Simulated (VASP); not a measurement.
```
PtTe2
1.0
    4.03564     0.00000     0.00000
   -2.01782     3.49497     0.00000
    0.00000     0.00000     5.46310
Te Pt
2 1
Direct
  0.66667   0.33333   0.75086
  0.33333   0.66667   0.24914
  0.00000   0.00000   0.00000
```

These are PBE GGA, VASP's PBE PAW potentials (set 64) (plane waves; VASP) values and carry that method's errors. Settings: 300 eV cut-off, 9×9×6 Γ-centred mesh, Fermi-Dirac smearing of 0.10 eV, potentials Te Pt.

At this cut-off the stress carries a Pulay error, which pulls relaxed volumes low.

Question: Give the stress tensor in GPa (positive for a compressed cell).

Answer: 
```
2.86  0.00  0.00
0.00  2.86  0.00
0.00  0.00  1.22
```
The pressure is its mean diagonal, 2.31 GPa.

The structure comes from a computed database's Te2Pt entry; how it stands against other phases isn't given here. The cell was not relaxed at this level.
